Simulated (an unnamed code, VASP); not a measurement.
## BaS (BaS (001), 8 units): VASP beside the unnamed code

One calculation is typed for both programs; each brings its own data sets. How far apart do they land? Of the first pair: The structure shown is the start of the unnamed-code relaxation below; VASP solves that cell, so the two are compared at the walk's first step.

Main program and level: unnamed code; plane waves, with VASP 6.6.1 beside it; PBE.

## 1. The starting structure

The cell holds 16 atoms: 8 Ba and 8 S. Its edges and angles: a = 4.518 Å, b = 4.518 Å, c = 68.530 Å, α = 90.0°, β = 90.0°, γ = 90.0°. It derives from BaS (rocksalt BaS). Vacuum lies along c. The height across the vacuum is the one that the program set for its solve, not the one typed.

## 2. The unnamed code: relaxation, PBE

The unnamed code runs on its PAW soft_1 files.

The two programs are compared at the cell with which this relaxation starts, whose forces are those of its first step.

The input, input.yaml:

```yaml
crystal:
  lattice:
    - [4.51841233, 0.0, 0.0]
    - [0.0, 4.51841233, 0.0]
    - [0.0, 0.0, 40.365]
  atoms:
    - { symbol: Ba, position: [0.5, 0.5, 0.2229654404] }
    - { symbol: S, position: [0.0, 0.0, 0.2229654404] }
    - { symbol: Ba, position: [0.0, 0.0, 0.3021181717] }
    - { symbol: S, position: [0.5, 0.5, 0.3021181717] }
    - { symbol: Ba, position: [0.5, 0.5, 0.381270903] }
    - { symbol: S, position: [0.0, 0.0, 0.381270903] }
    - { symbol: Ba, position: [0.0, 0.0, 0.4604236343] }
    - { symbol: S, position: [0.5, 0.5, 0.4604236343] }
    - { symbol: Ba, position: [0.5, 0.5, 0.5395763657] }
    - { symbol: S, position: [0.0, 0.0, 0.5395763657] }
    - { symbol: Ba, position: [0.0, 0.0, 0.618729097] }
    - { symbol: S, position: [0.5, 0.5, 0.618729097] }
    - { symbol: Ba, position: [0.5, 0.5, 0.6978818283] }
    - { symbol: S, position: [0.0, 0.0, 0.6978818283] }
    - { symbol: Ba, position: [0.0, 0.0, 0.7770345596] }
    - { symbol: S, position: [0.5, 0.5, 0.7770345596] }
  periodic: [true, true, false]
kpoints:
  mp_grid: { grid: [6, 6, 1] }
hamiltonian:
  xc: pbe
  pseudopotentials: { kind: paw, paw: { folder: soft_1 } }
scf:
  occupations: { method: fermi_dirac, width: 0.05 }
relax:
  f_tol: 0.01
  max_steps: 90
  cell: {}
```

On the command line:

```console
$ dft run input.yaml --threads 4 --pin off --max-ram 8192MiB --backend cpu --events-out ev --progress --plain --runs-dir out
```

Numbers of over 12 decimals in the logs are rounded to 6 here.

Output:

```text
Warning: crystal.periodic: the lattice vector that does not repeat stood 0.000° off the slab's normal, 40.365 Å along it as the deck builds it. The run solves the slab on a vector along the normal, 68.530 Å long, with every atom where it was (on the deck's vector they left 18.00 Å outside them, and the widest stretch free of ions among them is 3.20 Å). A fractional position that the run reports is one of the run's ce [...]
crystal.periodic: the lattice vector that does not repeat stood 0.000° off the slab's normal, 40.365 Å along it as the deck builds it. The run solves the slab on a vector along the normal, 68.530 Å long, with every atom where it was (on the deck's vector they left 18.00 Å outside them, and the widest stretch free of ions among them is 3.20 Å). A fractional position that the run reports is one of the run's cell, which [...]
Engine: dft, x86_64-unknown-linux-gnu
Pseudopotentials: kind: paw
Pseudopotential: Ba, paw, valence charge 10, recommended cutoff 420 eV (normal), soft_1/Ba.paw
Pseudopotential: S, paw, valence charge 6, recommended cutoff 420 eV (normal), soft_1/S.paw
Functional definition: PBE
  parameter kappa = 0.804
  parameter beta = 0.066725
  exchange = pbe_x(kappa = kappa, mu = beta*pi^2/3)
  correlation = pbe_c(beta = beta)
Crystal: 16 atoms, lattice volume = 1399.112 Å³
Basis set: ecut = 420 eV, 27413 PW (Γ), exchange–correlation on 64×64×960 points (8 copies of the dense FFT grid, shifted against one another)
Bands: 80, of which v1, the nominal top of the filled ones, is band 64 counted from 1 (63 counted from 0)
Symmetry: 16 space group operations
Space group: P4/nmm (ITA 129), of the structure as read, at distance tolerance 1.1e-4 Å
k-points: 10 of 36
Non-local potential: Ba, projectors of the file, l = 0: 3, l = 1: 2, l = 2: 2, l = 3: 2
Non-local potential: S, projectors of the file, l = 0: 2, l = 1: 2, l = 2: 1
[...]
SCF iter   2: F=—  HF=-54847.404458 eV  |F-HF|=—  |Δ(HF+E_count)|=   4.21e-4  Δρ=1.09e-4  dr2=2.50e-4  ethr=1.61e-6  ⟨swp⟩=3.0  Hψ=1316  notcnv=0
SCF iter   3: F=—  HF=-54847.404432 eV  |F-HF|=—  |Δ(HF+E_count)|=   2.55e-5  Δρ=4.81e-5  dr2=6.29e-5  ethr=1.96e-7  ⟨swp⟩=3.0  Hψ=1451  notcnv=0
SCF iter   4: F=—  HF=-54847.404916 eV  |F-HF|=—  |Δ(HF+E_count)|=   4.84e-4  Δρ=1.40e-5  dr2=9.62e-6  ethr=4.91e-8  ⟨swp⟩=2.5  Hψ=1467  notcnv=0
SCF iter   5: F=—  HF=-54847.404915 eV  |F-HF|=—  |Δ(HF+E_count)|=   9.00e-7  Δρ=5.56e-6  dr2=6.04e-7  ethr=7.51e-9  ⟨swp⟩=3.0  Hψ=1538  notcnv=0
SCF iter   6: F=-54847.404915 eV  HF=-54847.404915 eV  |F-HF|=9.53e-8  |Δ(HF+E_count)|=   2.80e-7  Δρ=1.58e-6  dr2=1.47e-7  ethr=1.92e-10  ⟨swp⟩=6.1  Hψ=3439  notcnv=0
SCF 3 converged in 6 iterations: F = -54847.404915 eV  dr2 = 1.47e-7
relax step   3: F+E_penalty+E_count = -54847.40491517 eV  Δ(F+E_penalty+E_count) = -1.432e-3 eV  max|allowed force component| = 1.172e-2 eV/Å  Δτ_max = 0.0166 Å  P = -0.071 N/m  Ω = 1400.905 Å³  energy of the carried Pulay correction = -7.187e-5 eV  fix = [c, alpha, beta]  reactions: c +0.000 N/m  (6 SCF iters, dr2 threshold 2.46e-7 eV, accepted)
[...]
relax step   4: F+E_penalty+E_count = -54847.40505833 eV  Δ(F+E_penalty+E_count) = -1.432e-4 eV  max|allowed force component| = 1.524e-3 eV/Å  Δτ_max = 0.0051 Å  P = +0.008 N/m  Ω = 1400.318 Å³  energy of the carried Pulay correction = -4.836e-5 eV  fix = [c, alpha, beta]  reactions: c +0.000 N/m  (6 SCF iters, dr2 threshold 8.59e-9 eV, accepted)
[...]
relax step   5: F+E_penalty+E_count = -54847.40511536 eV  Δ(F+E_penalty+E_count) = -5.703e-5 eV  max|allowed force component| = 1.516e-3 eV/Å  Δτ_max = 0.0000 Å  P = +0.008 N/m  Ω = 1400.318 Å³  fix = [c, alpha, beta]  reactions: c +0.000 N/m  stress off target by 7.81e-3 N/m on what of the cell is left free  SCF on the basis re-selected at this cell (its energy is not comparable with the rows above)  (7 SCF iters)
basis re-selected at this cell: Δ(F+E_penalty+E_count) = -5.703e-5 eV, ΔP = -0.000 N/m vs the last step (what re-selecting the basis moved, of the pressure what is left beyond the Pulay correction that the steps carried, after the strain that the cell walked since its last selection, with what the two solves' SCF thresholds leave and, on support functions, any second-order correction that the steps lacked; it is no m [...]
SCF converged after 7 iterations
Free energy (F): -54847.405115 eV
Harris-Foulkes:  -54847.405115 eV  (|F-HF|=1.08e-8)
Internal energy: -54847.405115 eV  (E = F + TS)
E sigma→0 (E₀):  -54847.405115 eV
Fermi energy:    -3.160909 eV
--- Per-component energies (eV) ---
  E_band       = -1712.997000
  E_kinetic    = 2121.531875
  E_local      = -628516.200668  (includes V_loc(G=0)·N_el)
  E_nonlocal   = 1019.405005
  E_hartree    = 312884.266808
  E_xc         = -2302.698785
  E_vxc        = -1693.674093  (∫ρ·V_xc dr)
  E_paw        = -46430.625777  (= ΣΔE_a)
  E_vpaw       = -412.593577  (= ΣTr[D̂ρ^β])
  E_aug_tail   = -0.000017  (compensation charges beyond the density's cutoff)
  E_ewald      = 306376.916443
  E_smearing   = -0.000000  (= −TS)
  E_closure    = 0.000000  (closes the sum)
  Σ components = -54847.405115   (vs F -54847.405115, Δ=0.00e0)
--- Forces (eV/Å), atoms counted from 1 ---
  atom   1  Ba    -0.00000000     0.00000000     0.00036076
  atom   2  S      0.00000000     0.00000000    -0.00098060
  atom   3  Ba     0.00000000     0.00000000     0.00151618
  atom   4  S     -0.00000000     0.00000000    -0.00140151
  atom   5  Ba     0.00000000     0.00000000    -0.00034033
  atom   6  S      0.00000000     0.00000000     0.00124832
  atom   7  Ba     0.00000000     0.00000000    -0.00094700
  atom   8  S      0.00000000     0.00000000    -0.00065176
  atom   9  Ba     0.00000000     0.00000000     0.00094700
  atom  10  S     -0.00000000     0.00000000     0.00065176
  atom  11  Ba     0.00000000     0.00000000     0.00034033
  atom  12  S      0.00000000     0.00000000    -0.00124832
  atom  13  Ba     0.00000000     0.00000000    -0.00151618
  atom  14  S     -0.00000000     0.00000000     0.00140151
  atom  15  Ba    -0.00000000     0.00000000    -0.00036076
  atom  16  S      0.00000000     0.00000000     0.00098060
  max |Σ_I F_I| component: 2.17e-19 eV/Å
--- 2D stress c σ (N/m, compression-positive) ---
        0.007808       0.000000       0.000000
        0.000000       0.007808       0.000000
        0.000000       0.000000       0.000000
  P = ½ c Tr σ = 0.0078 N/m
--- Relaxed structure (4 steps of the walk, 4 accepted, 1 SCFs on fresh bases) ---
  F+E_penalty+E_count = -54847.40511536 eV   max|allowed force component| = 1.516e-3 eV/Å   (the final SCF, on the basis selected at the relaxed cell)
  cell:  # Å, volume = 1400.3180 Å³
    - [4.520360, 0, 0.0]
    - [0, 4.520360, 0.0]
    - [0.0, 0.0, 68.529999993016]
  atoms:
    - { symbol: Ba, position: [0.5, 0.5, 0.130912] }
    - { symbol: S, position: [0, 0, 0.130830] }
    - { symbol: Ba, position: [0, 0, 0.176901] }
    - { symbol: S, position: [0.5, 0.5, 0.176743] }
    - { symbol: Ba, position: [0.5, 0.5, 0.223995] }
    - { symbol: S, position: [0, 0, 0.224087] }
    - { symbol: Ba, position: [0, 0, 0.271016] }
    - { symbol: S, position: [0.5, 0.5, 0.270968] }
    - { symbol: Ba, position: [0.5, 0.5, 0.317996] }
    - { symbol: S, position: [0, 0, 0.318044] }
    - { symbol: Ba, position: [0, 0, 0.365017] }
    - { symbol: S, position: [0.5, 0.5, 0.364925] }
    - { symbol: Ba, position: [0.5, 0.5, 0.412111] }
    - { symbol: S, position: [0, 0, 0.412269] }
    - { symbol: Ba, position: [0, 0, 0.458100] }
    - { symbol: S, position: [0.5, 0.5, 0.458182] }
```

Elapsed: 2.6 min, on 4 threads of Intel Xeon Platinum 8259CL at 2.50GHz (Skylake/Cascade Lake), shared host; peak memory 3.2 GiB.

Reading the cycles: dr2 is the Hartree energy of the density residual (eV), the measure of convergence; HF is the Harris–Foulkes estimate of the energy, which meets the free energy F at convergence.

(Part 1 of 2 ends here.)

[Lines on the potential files, build, host, timing and source positions are cut from VASP's logs without a mark.]

[Logs are printed without paths, hosts, clocks, repeated set-up lines and the standing remarks that a program may print on its own settings, such as how far it seeks lower states.]

[Hosts, paths, dates, database ids (printed as entryN), source tags and the programs' standing remarks are cut or masked in the printed files.]

[VASP runs that did not converge can be left out without a line of their own.]
